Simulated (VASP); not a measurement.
Calculation: PBE GGA with D4 dispersion, VASP's PBE PAW potentials (set 64) (plane waves; VASP).

A VASP calculation is set up with these files.

INCAR:
```
! general
SYSTEM  = Ni3Fe
PREC    = Accurate
ENCUT   = 520
LREAL   = F
LASPH   = T
ICHARG  = 11

! electronic loop
EDIFF   = 1E-7
NELM    = 100
ALGO    = Normal
LMAXMIX = 4

! smearing
ISMEAR  = 0
SIGMA   = 0.05

! functional
GGA     = PE
IVDW    = 13

! spin
ISPIN   = 2
MAGMOM  = 2.9 3*0.6

! output
LWAVE   = F
LCHARG  = F
LORBIT  = 11
```

File POSCAR:
```
Ni3Fe
3.5101390
  1.0000001210   0.0000000000   0.0000000000
  0.0000000000   1.0000001210   0.0000000000
  0.0000000000   0.0000000000   1.0000001210
Fe Ni
1 3
Direct
  0.0000000000   0.0000000000   0.0000000000
  0.0000000000   0.5000000000   0.5000000000
  0.5000000000   0.0000000000   0.5000000000
  0.5000000000   0.5000000000   0.0000000000
```

### KPOINTS
```
k-points along high-symmetry lines
15
Line-mode
Reciprocal
  0.000000   0.000000   0.000000 ! GAMMA
  0.000000   0.500000   0.000000 ! X

  0.000000   0.500000   0.000000 ! X
  0.500000   0.500000   0.000000 ! M

  0.500000   0.500000   0.000000 ! M
  0.000000   0.000000   0.000000 ! GAMMA

  0.000000   0.000000   0.000000 ! GAMMA
  0.500000   0.500000   0.500000 ! R

  0.500000   0.500000   0.500000 ! R
  0.000000   0.500000   0.000000 ! X

  0.500000   0.500000   0.500000 ! R
  0.500000   0.500000   0.000000 ! M
```

POTCAR, in this order: Fe Ni (PBE.64 set). Program: vasp_std. Read from the step before: CHGCAR.

Output of the run:

### OSZICAR
```
       N       E                     dE             d eps       ncg     rms          rms(c)
DAV:   1     0.235917954825E+03    0.23592E+03   -0.17840E+04  9240   0.219E+03
DAV:   2    -0.105286151353E+02   -0.24645E+03   -0.23776E+03  9088   0.367E+02
DAV:   3    -0.231211464755E+02   -0.12593E+02   -0.11891E+02  9172   0.114E+02
DAV:   4    -0.232935051622E+02   -0.17236E+00   -0.17182E+00 10003   0.133E+01
DAV:   5    -0.232988001449E+02   -0.52950E-02   -0.52945E-02 12480   0.182E+00
DAV:   6    -0.232989168819E+02   -0.11674E-03   -0.11673E-03 10642   0.257E-01
DAV:   7    -0.232989199440E+02   -0.30621E-05   -0.30619E-05 12712   0.360E-02
DAV:   8    -0.232989199690E+02   -0.24959E-07   -0.25158E-07  7857   0.422E-03
   1 F= -.25036662E+02 E0= -.25034253E+02  d E =-.481811E-02  mag=     4.6621
```

### OUTCAR
```



 magnetization (x)

# of ion       s       p       d       tot
------------------------------------------
    1        0.010   0.005   2.857   2.872
    2       -0.019  -0.036   0.731   0.676
    3       -0.019  -0.036   0.731   0.676
    4       -0.019  -0.036   0.731   0.676
--------------------------------------------------
tot         -0.048  -0.103   5.049   4.899
```
(Selected blocks of OUTCAR.)

### OUTCAR
```
 val. band max:        9.0332718560   @ k =   0.5000   0.5000   0.3929

 cond. band min:       9.0425457501   @ k =   0.3929   0.5000   0.0000



 spin component 1

 k-point     1 :       0.0000    0.0000    0.0000
  band No.  band energies     occupation
      1      -0.3010      1.00000
      2       3.5172      1.00000
      3       3.5172      1.00000
      4       4.1755      1.00000
      5       4.2791      1.00000
      6       4.2791      1.00000
      7       4.2791      1.00000
      8       6.2169      1.00000
      9       6.2169      1.00000
     10       6.2169      1.00000
     11       7.2930      1.00000
     12       7.2930      1.00000
     13       8.1388      1.00000
     14       8.1388      1.00000
     15       8.1766      1.00000
     16       8.2875      1.00000
     17       8.2875      1.00000
     18       8.2875      1.00000
     19       8.3642      1.00000
     20       8.3642      1.00000
     21       8.3642      1.00000
     22      11.2407      0.00000
     23      11.2407      0.00000
     24      11.2407      0.00000
     25      18.0855      0.00000

 k-point     2 :       0.0000    0.0357    0.0000
  band No.  band energies     occupation
      1      -0.2841      1.00000
      2       3.5231      1.00000
      3       3.5254      1.00000
      4       4.1818      1.00000
      5       4.2843      1.00000
      6       4.2850      1.00000
      7       4.2850      1.00000
      8       6.2106      1.00000
      9       6.2216      1.00000
     10       6.2216      1.00000
     11       7.2865      1.00000
     12       7.2950      1.00000
     13       8.1310      1.00000
     14       8.1352      1.00000
     15       8.1711      1.00000
     16       8.2566      1.00000
     17       8.2566      1.00000
     18       8.2875      1.00000
     19       8.3426      1.00000
     20       8.3426      1.00000
     21       8.3642      1.00000
     22      11.1463      0.00000
...
```

The density is held fixed in this step, so its total energy and stress have no physical meaning. The occupations, and with them the Fermi level and the printed moments, come only from k-points along the lines, so the moments aren't those of the self-consistent ferromagnet. Ni3Fe is a metal: the small distance between "val. band max" and "cond. band min" is only the spacing of levels sampled near the Fermi level, not a band gap.

The compound is Ni3Fe in the L1_2 structure. It was relaxed first.
